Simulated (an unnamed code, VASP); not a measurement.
**Cross-check of TaTlF3 between VASP and the unnamed code**

Wanted: the spread between two codes on one cell, functional and k mesh. The cell is generated by rule, not measured, and may not be a known phase. The cell is taken from a series of runs on this material, whose earlier steps may have relaxed, scaled, displaced or heated it; both programs get it as it stands.

Main program and level: unnamed code; plane waves, with VASP 6.6.1 beside it; PBEsol.

The structure was built from a prototype and need not be the compound's stable phase.

### Step 1. Set-up

The structure is cubic, space group Pm-3m (No. 221). Conventional cell: a = 4.415 Å, b = 4.415 Å, c = 4.415 Å, α = 90.00°, β = 90.00°, γ = 90.00°. Nearest to Tl lie 12 F at 3.12 Å. Nearest to Ta lie 6 F at 2.21 Å. Nearest to F lie 2 Ta at 2.21 Å. Farther neighbours and most contacts between anions are not listed.

### Step 2. VASP: relaxation of cell and atoms, PBEsol

The relaxed volume is the usual yardstick between codes: in a stiff, nearly cubic crystal its relative difference is about their pressure difference at one cell divided by the bulk modulus.

Lines of VASP's logs that name or quote its potential files are left out.

INCAR reads:

```
ALGO = Normal ; EDIFF = 1E-6
EDIFFG = -0.01 ; ENCUT = 600
GGA = PS ; IBRION = 2
ISIF = 3 ; ISMEAR = -1
LASPH = True ; LCHARG = False
LREAL = False ; LWAVE = False
NELM = 80 ; NSW = 100
PREC = Accurate ; SIGMA = 0.02
```

POSCAR reads:

```
TaTlF3
1.0
    4.4154000000      0.0000000000      0.0000000000
    0.0000000000      4.4154000000      0.0000000000
    0.0000000000      0.0000000000      4.4154000000
Tl Ta F
1 1 3
Direct
    0.0000000000      0.0000000000      0.0000000000
    0.5000000000      0.5000000000      0.5000000000
    0.5000000000      0.5000000000      0.0000000000
    0.5000000000      0.0000000000      0.5000000000
    0.0000000000      0.5000000000      0.5000000000
```

KPOINTS reads:

```
k-points
0
Gamma
  6 6 6
```

The projector-augmented-wave data sets are Tl_d, Ta_pv and F (PBE family, release 64).

Launch:

```console
$ mpirun -np 1 vasp_std > vasp.out
```

Numbers of over 12 decimals in the logs are rounded to 6 here.

Log:

```text
[banner, memory and clock lines left out]
POSCAR found type information on POSCAR TlTaF
 POSCAR found :  3 types and       5 ions
|                                                                             |
|                                                                             |
|     You enforced a specific xc type in the INCAR file but a different       |
|     [... a line on the potential file left out ...]
|     I HOPE YOU KNOW WHAT YOU ARE DOING!                                     |
|                                                                             |

 LDA part: xc-table for (Slater+PW92), standard interpolation
 POSCAR, INCAR and KPOINTS ok, starting setup
 FFT: planning ... GRIDC
 FFT: planning ... GRID_SOFT
 FFT: planning ... GRID
 WAVECAR not read
 entering main loop
N       E                     dE             d eps       ncg     rms          rms(c)
DAV:   1     0.396288493276E+03    0.39629E+03   -0.27300E+04  1080   0.179E+03
DAV:   2    -0.841614031299E+01   -0.40470E+03   -0.39879E+03  1306   0.439E+02
DAV:   3    -0.310581967854E+02   -0.22642E+02   -0.22266E+02  1200   0.100E+02
DAV:   4    -0.315228634724E+02   -0.46467E+00   -0.43097E+00  1357   0.129E+01
DAV:   5    -0.315341729290E+02   -0.11309E-01   -0.11151E-01  1301   0.147E+00    0.146E+01
DAV:   6    -0.293304250543E+02    0.22037E+01   -0.35484E+01  1400   0.284E+01    0.790E+00
DAV:   7    -0.285074291602E+02    0.82300E+00   -0.35316E+00  1266   0.102E+01    0.490E+00
DAV:   8    -0.285031476957E+02    0.42815E-02   -0.75222E-01  1372   0.443E+00    0.132E+00
DAV:   9    -0.284408542023E+02    0.62293E-01   -0.40427E-01  1361   0.249E+00    0.477E-01
DAV:  10    -0.284378038450E+02    0.30504E-02   -0.75959E-03  1248   0.493E-01    0.148E-01
DAV:  11    -0.284375115985E+02    0.29225E-03   -0.31815E-03  1380   0.217E-01    0.541E-02
DAV:  12    -0.284376081517E+02   -0.96553E-04   -0.71605E-04  1322   0.125E-01    0.385E-02
DAV:  13    -0.284375556541E+02    0.52498E-04   -0.23890E-04  1293   0.612E-02    0.333E-03
DAV:  14    -0.284375558516E+02   -0.19755E-06   -0.53389E-06  1083   0.132E-02
   1 F= -.28437556E+02 E0= -.28432760E+02  d E =-.284376E+02
       N       E                     dE             d eps       ncg     rms          rms(c)
DAV:   1    -0.384869570803E+02   -0.10049E+02   -0.19731E+02  1110   0.115E+02    0.236E+01
DAV:   2    -0.293863867285E+02    0.91006E+01   -0.35681E+01  1089   0.424E+01    0.584E+00
DAV:   3    -0.288241122151E+02    0.56227E+00   -0.22012E+00  1128   0.141E+01    0.232E+00
DAV:   4    -0.287425455371E+02    0.81567E-01   -0.31960E-01  1155   0.412E+00    0.154E+00
DAV:   5    -0.287259037365E+02    0.16642E-01   -0.38149E-02  1182   0.159E+00    0.800E-01
DAV:   6    -0.287239401138E+02    0.19636E-02   -0.19649E-02  1163   0.914E-01    0.230E-01
DAV:   7    -0.287231981185E+02    0.74200E-03   -0.16139E-03  1180   0.277E-01    0.123E-01
DAV:   8    -0.287231256199E+02    0.72499E-04   -0.71738E-04  1387   0.171E-01    0.134E-02
DAV:   9    -0.287231294759E+02   -0.38560E-05   -0.30912E-05  1149   0.407E-02    0.973E-03
DAV:  10    -0.287231291190E+02    0.35685E-06   -0.23940E-06   837   0.118E-02
   2 F= -.28723129E+02 E0= -.28719517E+02  d E =-.285573E+00
       N       E                     dE             d eps       ncg     rms          rms(c)
DAV:   1    -0.290081194677E+02   -0.28499E+00   -0.56191E+00  1104   0.199E+01    0.396E+00
DAV:   2    -0.287569394856E+02    0.25118E+00   -0.87421E-01  1101   0.651E+00    0.100E+00
DAV:   3    -0.287406056597E+02    0.16334E-01   -0.47749E-02  1098   0.161E+00    0.511E-01
DAV:   4    -0.287380169075E+02    0.25888E-02   -0.92687E-03  1171   0.747E-01    0.312E-01
DAV:   5    -0.287378186329E+02    0.19827E-03   -0.10620E-03  1253   0.216E-01    0.149E-01
DAV:   6    -0.287377298691E+02    0.88764E-04   -0.31364E-04  1254   0.131E-01    0.277E-02
DAV:   7    -0.287377186062E+02    0.11263E-04   -0.31864E-05  1210   0.427E-02    0.148E-02
DAV:   8    -0.287377165368E+02    0.20694E-05   -0.10068E-05  1125   0.214E-02    0.342E-03
DAV:   9    -0.287377161820E+02    0.35478E-06   -0.71979E-07   577   0.604E-03
   3 F= -.28737716E+02 E0= -.28733834E+02  d E =-.300160E+00
[... lines that VASP prints between these steps are left out, but for these:]
 reached required accuracy - stopping structural energy minimisation
```

Parts of OUTCAR (step 2):

```text
 ion  position               nearest neighbor table
   1  0.000  0.000  0.000-   2 3.82   2 3.82   2 3.82   2 3.82   2 3.82   2 3.82   2 3.82   2 3.82

   2  0.500  0.500  0.500-   3 2.21   4 2.21   5 2.21   3 2.21   4 2.21   5 2.21   1 3.82   1 3.82
                             1 3.82   1 3.82   1 3.82   1 3.82   1 3.82   1 3.82
   3  0.500  0.500  0.000-   2 2.21   2 2.21
   4  0.500  0.000  0.500-   2 2.21   2 2.21
   5  0.000  0.500  0.500-   2 2.21   2 2.21

----------------------------------------------------------------------------------------

  volume of cell :      86.0816

  direct lattice vectors                    reciprocal lattice vectors
     4.415400000  0.000000000  0.000000000     0.226480047  0.000000000  0.000000000
     0.000000000  4.415400000  0.000000000     0.000000000  0.226480047  0.000000000
     0.000000000  0.000000000  4.415400000     0.000000000  0.000000000  0.226480047

 Following reciprocal coordinates:
            Coordinates               Weight
  0.000000  0.000000  0.000000      1.000000
  0.166667  0.000000  0.000000      6.000000
  0.333333  0.000000  0.000000      6.000000
  0.500000  0.000000  0.000000      3.000000
  0.166667  0.166667  0.000000     12.000000
  0.333333  0.166667  0.000000     24.000000
  0.500000  0.166667  0.000000     12.000000
  0.333333  0.333333  0.000000     12.000000
  0.500000  0.333333  0.000000     12.000000
  0.500000  0.500000  0.000000      3.000000
  0.166667  0.166667  0.166667      8.000000
  0.333333  0.166667  0.166667     24.000000
  0.500000  0.166667  0.166667     12.000000
  0.333333  0.333333  0.166667     24.000000
  0.500000  0.333333  0.166667     24.000000
  0.500000  0.500000  0.166667      6.000000
  0.333333  0.333333  0.333333      8.000000
  0.500000  0.333333  0.333333     12.000000
[...]
11      -6.1688      2.00000
     12      -4.2781      2.00000
     13      -3.4279      2.00000
     14      -2.9980      2.00000
     15      -2.9049      2.00000
     16      -2.5709      2.00000
     17      -2.0762      2.00000
     18      -1.6618      2.00000
     19      -1.4557      2.00000
     20      -1.3618      2.00000
     21       1.0299      2.00000
     22       5.7322      2.00000
     23       5.9096      1.99999
     24       6.3978      0.00002
     25       6.4365      0.00000
     26       8.5766      0.00000
     27       8.6487      0.00000

 k-point    14 :       0.3333    0.3333    0.1667
  band No.  band energies     occupation
      1     -30.4135      2.00000
      2     -30.4132      2.00000
      3     -30.3582      2.00000
      4     -20.5277      2.00000
      5     -20.2836      2.00000
      6     -20.2486      2.00000
      7      -6.2807      2.00000
      8      -6.2793      2.00000
      9      -6.2715      2.00000
     10      -6.2339      2.00000
     11      -6.1752      2.00000
     12      -3.9811      2.00000
     13      -3.7284      2.00000
     14      -3.4726      2.00000
     15      -2.9592      2.00000
     16      -2.5291      2.00000
     17      -2.4915      2.00000
     18      -1.4756      2.00000
     19      -1.4631      2.00000
     20      -1.2263      2.00000
     21       0.8839      2.00000
     22       6.1702      0.91724
     23       6.3604      0.00013
     24       6.3873      0.00003
     25       7.3324      0.00000
     26       7.4340      0.00000
     27       8.7727      0.00000

 k-point    15 :       0.5000    0.3333    0.1667
  band No.  band energies     occupation
      1     -30.4400      2.00000
      2     -30.4129      2.00000
      3     -30.3578      2.00000
      4     -20.5180      2.00000
      5     -20.2653      2.00000
      6     -20.1522      2.00000
      7      -6.2874      2.00000
      8      -6.2756      2.00000
      9      -6.2593      2.00000
     10      -6.2563      2.00000
     11      -6.1571      2.00000
     12      -4.2991      2.00000
     13      -3.7957      2.00000
     14      -3.5851      2.00000
     15      -2.9303      2.00000
     16      -2.6716      2.00000
     17      -2.4793      2.00000
     18      -1.4946      2.00000
     19      -1.4470      2.00000
     20      -1.1573      2.00000
     21       0.9493      2.00000
     22       6.3667      0.00009
     23       6.5575      0.00000
     24       6.5639      0.00000
     25       6.8446      0.00000
     26       7.6728      0.00000
     27       8.9598      0.00000

 k-point    16 :       0.5000    0.5000    0.1667
  band No.  band energies     occupation
      1     -30.4395      2.00000
      2     -30.4395      2.00000
      3     -30.3574      2.00000
      4     -20.5099      2.00000
      5     -20.1507      2.00000
      6     -20.1507      2.00000
      7      -6.2807      2.00000
      8      -6.2807      2.00000
      9      -6.2602      2.00000
     10      -6.2551      2.00000
     11      -6.1430      2.00000
     12      -4.4058      2.00000
     13      -4.0821      2.00000
     14      -3.6778      2.00000
     15      -2.9174      2.00000
     16      -2.6434      2.00000
     17      -2.6434      2.00000
     18      -1.4698      2.00000
     19      -1.4698      2.00000
     20      -1.0605      2.00000
     21       0.9018      2.00000
     22       6.6080      0.00000
     23       6.6080      0.00000
     24       7.1123      0.00000
     25       7.1123      0.00000
     26       7.3534      0.00000
     27       8.7445      0.00000

------------------------ aborting loop because EDIFF is reached ----------------------------------------

  FORCE on cell =-STRESS in cart. coord.  units (eV):
  Direction    XX          YY          ZZ          XY          YZ          ZX
  --------------------------------------------------------------------------------------
  augment   174.01886   174.01886   174.01886     0.00000     0.00000    -0.00000
  -------------------------------------------------------------------------------------
  Total        0.0104420      0.0104420      0.0104420      0.0000000      0.0000000      0.0000000
  in kB        0.2187024      0.2187024      0.2187024      0.0000000      0.0000000      0.0000000
  external PRESSURE =       0.2187024 kB  Pullay stress =       0.0000000 kB

 VOLUME and BASIS-vectors are now :
 -----------------------------------------------------------------------------
  energy-cutoff  :      600.00
  volume of cell :       76.50
      direct lattice vectors                 reciprocal lattice vectors
     4.245028495 -0.000000000  0.000000000     0.235569679 -0.000000000 -0.000000000
     0.000000000  4.245028495 -0.000000000     0.000000000  0.235569679 -0.000000000
     0.000000000  0.000000000  4.245028495    -0.000000000  0.000000000  0.235569679

 POSITION                                       TOTAL-FORCE (eV/Angst)
 -----------------------------------------------------------------------------------
      0.00000      0.00000      0.00000        -0.000000      0.000000      0.000000
      2.12251      2.12251      2.12251        -0.000000      0.000000      0.000000
      2.12251      2.12251     -0.00000        -0.000000      0.000000      0.000000
      2.12251     -0.00000      2.12251        -0.000000      0.000000      0.000000
      0.00000      2.12251      2.12251         0.000000      0.000000      0.000000
 -----------------------------------------------------------------------------------
    total drift:                                0.000000      0.000000      0.000000

  FREE ENERGIE OF THE ION-ELECTRON SYSTEM (eV)
  ---------------------------------------------------
  free  energy   TOTEN  =       -28.7377161820 eV

  energy  without entropy=      -28.7299521721  energy(sigma->0) =      -28.73383418

 reached required accuracy - stopping structural energy minimisation

[... 4 further parts left out ...]
```

CONTCAR:

```
TaTlF3
   1.00000000000000
     4.2450284950793762   -0.0000000000000000    0.0000000000000000
     0.0000000000000000    4.2450284950793762   -0.0000000000000000
     0.0000000000000000    0.0000000000000000    4.2450284950793762
  Tl              Ta              F
     1     1     3
Direct
     0.0000000000000000    0.0000000000000000    0.0000000000000000
     0.5000000000000000    0.5000000000000000    0.5000000000000000
     0.5000000000000000    0.5000000000000000    0.0000000000000000
     0.5000000000000000    0.0000000000000000    0.5000000000000000
     0.0000000000000000    0.5000000000000000    0.5000000000000000
```

(Part 1 of 2 ends here.)

[Lines on the potential files, build, host, timing and source positions are cut from VASP's logs without a mark.]

[Logs are printed without paths, hosts, clocks, repeated set-up lines and the standing remarks that a program may print on its own settings, such as how far it seeks lower states.]

[Hosts, paths, dates, database ids (printed as entryN), source tags and the programs' standing remarks are cut or masked in the printed files.]

[VASP runs that did not converge can be left out without a line of their own.]
